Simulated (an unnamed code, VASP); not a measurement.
# Cross-check of Al2Os (Al-Os-Al stack, (100) layers) between VASP and the unnamed code, part 2 of 2

Aim: how closely do two programs agree when they are given the same cell, functional and k mesh? Of the first pair: The structure shown is the start of the unnamed-code relaxation below; VASP solves that cell, so the two are compared at the walk's first step.

VASP 6.6.1 and the unnamed code.

So far: Starting point; the unnamed code: relaxation, LDA; VASP: single point, LDA, start cell, pair 1.

### Step 3. VASP: single point, LDA, start cell, pair 1 (continued)

Level of this step: LDA; plane waves and PAW (Al, Os) (VASP).

Numbers of over 12 decimals in the logs are rounded to 6 here.

From OUTCAR (step 3):

```text
ion  position               nearest neighbor table
   1  0.000  0.000  0.191-   3 2.51   3 2.51   3 2.51   3 2.51   2 2.81
   2  0.000  0.000  0.280-   3 2.51   3 2.51   3 2.51   3 2.51   1 2.81
   3  0.500  0.500  0.236-   1 2.51   2 2.51   1 2.51   2 2.51   1 2.51   2 2.51   1 2.51   2 2.51

  LATTYP: Found a simple tetragonal cell.
 ALAT       =     2.9485160000
 C/A-ratio  =    10.6709673612

 Subroutine GETGRP returns: Found 16 space group operations
 (whereof  8 operations were pure point group operations)

The static configuration has the point symmetry C_4v.
 The point group associated with its full space group is D_4h.

 Found     21 irreducible k-points:

   k-points           NKPTS =     21   k-points in BZ     NKDIM =     21   number of bands    NBANDS=     13

   dimension x,y,z NGX =    24 NGY =   24 NGZ =  240
   dimension x,y,z NGXF=    48 NGYF=   48 NGZF=  480

   ENCUT  =  520.0 eV  38.22 Ry    6.18 a.u.   5.48  5.48 58.50*2*pi/ulx,y,z

   NELECT =      14.0000    total number of electrons

 k-points in reciprocal lattice and weights: Automatic mesh
   0.00000000  0.00000000  0.00000000       0.010
   0.10000000  0.00000000  0.00000000       0.040
   0.20000000  0.00000000  0.00000000       0.040
   0.30000000  0.00000000  0.00000000       0.040
   0.40000000  0.00000000  0.00000000       0.040
   0.50000000  0.00000000  0.00000000       0.020
   0.10000000  0.10000000  0.00000000       0.040
   0.20000000  0.10000000  0.00000000       0.080
   0.30000000  0.10000000  0.00000000       0.080
[...]
0.50000000  0.40000000  0.00000000       0.040
   0.50000000  0.50000000  0.00000000       0.010

 dipolmoment           0.000000      0.000000      0.000001 electrons x Angstroem

 average (electrostatic) potential at core
       1 -80.6654       2 -80.6654       3 -53.7160

 E-fermi :  -1.8731

 k-point     1 :       0.0000    0.0000    0.0000
  band No.  band energies     occupation
    ...
      4      -6.6029      2.00000
      5      -3.2396      2.00000
      6      -3.2396      2.00000
      7      -2.1335      1.99977
      8      -1.8281      0.52462
      9      -1.2566      0.00000
     10       1.7053      0.00000
     11       1.9406      0.00000
     12       2.1892      0.00000
     13       2.5780      0.00000

 k-point     2 :       0.1000    0.0000    0.0000
  band No.  band energies     occupation
    ...
      4      -6.4932      2.00000
      5      -3.5810      2.00000
      6      -3.1938      2.00000
      7      -2.1699      1.99997
      8      -2.0708      1.99482
      9      -0.9613      0.00000
     10       1.8450      0.00000
     11       2.1138      0.00000
     12       2.3554      0.00000
     13       2.7492      0.00000

 k-point     3 :       0.2000    0.0000    0.0000
  band No.  band energies     occupation
    ...
      4      -6.1682      2.00000
      5      -4.1508      2.00000
      6      -3.0703      2.00000
      7      -2.9036      2.00000
      8      -1.9529      1.74062
      9      -0.4731      0.00000
     10       1.3805      0.00000
     11       2.3578      0.00000
     12       2.5314      0.00000
     13       2.8697      0.00000

  Total        0.3094809      0.3094809      0.2055062      0.0000000      0.0000000      0.0000000
  in kB        1.8127175      1.8127175      1.2037083      0.0000000      0.0000000      0.0000000
  external PRESSURE =       1.6097144 kB  Pullay stress =       0.0000000 kB

  energy-cutoff  :      520.00
  volume of cell :      273.54
      direct lattice vectors                 reciprocal lattice vectors
     2.948516000  0.000000000  0.000000000     0.339153662  0.000000000  0.000000000
     0.000000000  2.948516000  0.000000000     0.000000000  0.339153662  0.000000000
     0.000000000  0.000000000 31.463518000     0.000000000  0.000000000  0.031782841

 POSITION                                       TOTAL-FORCE (eV/Angst)
 -----------------------------------------------------------------------------------
      0.00000      0.00000      6.01014         0.000000     -0.000000     -0.080292
      0.00000      0.00000      8.82162         0.000000     -0.000000      0.080292
      1.47426      1.47426      7.41588         0.000000      0.000000      0.000000
 -----------------------------------------------------------------------------------
    total drift:                                0.000000     -0.000000     -0.000001

  FREE ENERGIE OF THE ION-ELECTRON SYSTEM (eV)
  ---------------------------------------------------
  free  energy   TOTEN  =       -20.4513492303 eV

  energy  without entropy=      -20.4356541252  energy(sigma->0) =      -20.44350168

 vacuum level on the upper side and lower side of the slab         2.124         2.124

 total charge
# of ion       s       p       d       tot
------------------------------------------
    1        0.417   0.388   0.000   0.805
    2        0.417   0.388   0.000   0.805
    3        0.625   0.633   6.642   7.901
--------------------------------------------------
tot          1.459   1.409   6.642   9.511

[... 3 further parts left out ...]
```

The run ends at a pressure of 0.16 GPa, with forces up to 0.080 eV/Å.

### Step 4. Side by side

Known differences besides the potentials themselves: the two LDA forms differ slightly; the unnamed code cuts the interaction across the vacuum, VASP repeats the sheet with a dipole correction (LDIPOL); the data sets hold 22 valence electrons in the unnamed code (on its default PAW (the set named soft_2) files) and 14 in VASP; the cutoff is 420 eV in the unnamed code and 520 eV in VASP; VASP's log shows a relativistic correction to its local exchange, the unnamed code's none. Total energies have different zeros and are not compared.

Forces (eV/Å; atoms numbered as in POSCAR):

```csv
atom,"unnamed code x, y, z","VASP x, y, z"
Al1,"0.000, 0.000, -0.030","0.000, 0.000, -0.080"
Al2,"0.000, 0.000, 0.030","0.000, 0.000, 0.080"
Os3,"0.000, 0.000, 0.000","0.000, 0.000, 0.000"
```

The forces differ by 23 meV/Å r.m.s., which is 62.0 % of the r.m.s. force of 0.038 eV/Å (both taken over all components). Where the cell holds vacuum, a pressure given here is an average over it and none of the material.

### Step 5. The unnamed code: relaxation, LDA

This run makes the geometry at which the two programs are then compared.

The structure compared here is the end of the unnamed-code relaxation.

This is the run of step 2 again, met here at its other cell.

### Step 6. VASP: single point, LDA, relaxed cell, pair 2

The same cell, functional (in two slightly different forms), mesh and smearing now go to VASP, with its own data sets.

The input, INCAR:

```
SYSTEM = Al2Os
PREC = Accurate
ENCUT = 520
EDIFF = 1E-06
NELM = 120
ISMEAR = 0
SIGMA = 0.1
LREAL = .FALSE.
ALGO = Normal
GGA = CA
NBANDS = 13
LASPH = .TRUE.
LORBIT = 11
LWAVE = .FALSE.
LCHARG = .FALSE.
ISIF = 2
LDIPOL = .TRUE.
IDIPOL = 3
DIPOL = 0.5 0.5 0.236
LVHAR = .TRUE.
GGA_COMPAT = .FALSE.
NELMDL = -8
KPAR = 2
```

The input, POSCAR:

```
Al2Os
1.0
    2.9485634161      0.0000000000      0.0000000000
    0.0000000000      2.9485634161      0.0000000000
    0.0000000000      0.0000000000     31.4635181842
Al Os
2 1
Direct
    0.0000000000      0.0000000000      0.1909346748
    0.0000000000      0.0000000000      0.2804607970
    0.5000000000      0.5000000000      0.2356977359
```

The input, KPOINTS:

```
Automatic mesh
0
Gamma
10 10 1
0 0 0
```

Potentials, in the order of the species: Al and Os (LDA family, release 64).

Command:

```bash
$ mpirun -np 2 vasp_std
```

The log of the run:

```text
[... set-up lines as in an earlier step ...]
 entering main loop
       N       E                     dE             d eps       ncg     rms          rms(c)
DAV:   1     0.852099331056E+02    0.85210E+02   -0.41623E+03   546   0.732E+02
DAV:   2    -0.119018714111E+02   -0.97112E+02   -0.88645E+02   957   0.141E+02
DAV:   3    -0.220928996378E+02   -0.10191E+02   -0.96883E+01   725   0.532E+01
DAV:   4    -0.224069190679E+02   -0.31402E+00   -0.31251E+00   717   0.126E+01
[...]
DAV:  23    -0.204517018433E+02   -0.44997E-05   -0.19187E-07   458   0.918E-04    0.274E-04
DAV:  24    -0.204517029622E+02   -0.11189E-05   -0.19402E-08   463   0.530E-04    0.900E-05
DAV:  25    -0.204517035358E+02   -0.57364E-06   -0.86974E-09   433   0.344E-04
   1 F= -.20451704E+02 E0= -.20443939E+02  d E =-.155291E-01
```

Parts of OUTCAR (step 6):

```text
  Total        0.2419216      0.2419216      0.1200002      0.0000000      0.0000000     -0.0000000
  in kB        1.4169583      1.4169583      0.7028526      0.0000000      0.0000000     -0.0000000
  external PRESSURE =       1.1789230 kB  Pullay stress =       0.0000000 kB

 POSITION                                       TOTAL-FORCE (eV/Angst)
 -----------------------------------------------------------------------------------
      0.00000      0.00000      6.00748         0.000000     -0.000000     -0.049810
      0.00000      0.00000      8.82428         0.000000      0.000000      0.049810
      1.47428      1.47428      7.41588         0.000000      0.000000      0.000000
 -----------------------------------------------------------------------------------
    total drift:                                0.000000      0.000000     -0.000007

  FREE ENERGIE OF THE ION-ELECTRON SYSTEM (eV)
  ---------------------------------------------------
  free  energy   TOTEN  =       -20.4517035358 eV

  energy  without entropy=      -20.4361743942  energy(sigma->0) =      -20.44393897

[... 1 part as in an earlier step ...]

[... 2 further parts left out ...]
[key lines of the parts left out:]
E-fermi :  -1.8781
```

The run ends at a pressure of 0.12 GPa, with forces up to 0.050 eV/Å.

### Step 7. Side by side

What differs besides the data sets and the points named for the pairs above, as far as they apply: the data sets hold 22 valence electrons in the unnamed code (on its default PAW (the set named soft_2) files) and 14 in VASP. Total energies have different zeros and are not compared.

Forces (eV/Å; atoms numbered as in POSCAR):

```csv
atom,"unnamed code x, y, z","VASP x, y, z"
Al1,"0.000, 0.000, 0.000","0.000, 0.000, -0.050"
Al2,"0.000, 0.000, 0.000","0.000, 0.000, 0.050"
Os3,"0.000, 0.000, 0.000","0.000, 0.000, 0.000"
```

The forces differ by 24 meV/Å r.m.s., where the r.m.s. force is 0.000 eV/Å in the unnamed code and 0.023 eV/Å in VASP: the atoms lie near their places of rest in the unnamed code, so a percentage would say little (all taken over all components). Where the cell holds vacuum, a pressure given here is an average over it and none of the material.

### Step 8. Results

| Item | Value |
| --- | --- |
| r.m.s. force difference (single point, LDA, start cell, pair 1) | 23 meV/Å |
| r.m.s. force difference (single point, LDA, relaxed cell, pair 2) | 24 meV/Å |

**Reading.** The r.m.s. force difference is 24 meV/Å (single point, LDA, relaxed cell, pair 2), beyond the 12 meV/Å picked in this series as the mark of a large difference. The data sets hold unlike numbers of valence electrons (22 in the unnamed code and 14 in VASP), so part of the differences may come from the potentials. What causes the difference of the single point, LDA, start cell, pair 1 pair stays open here. What causes the difference of the single point, LDA, relaxed cell, pair 2 pair stays open here. How closely two codes agree says nothing of how well the functional describes the real material.

[Lines on the potential files, build, host, timing and source positions are cut from VASP's logs without a mark.]

[Logs are printed without paths, hosts, clocks, repeated set-up lines and the standing remarks that a program may print on its own settings, such as how far it seeks lower states.]

[Hosts, paths, dates, database ids (printed as entryN), source tags and the programs' standing remarks are cut or masked in the printed files.]

[VASP runs that did not converge can be left out without a line of their own.]
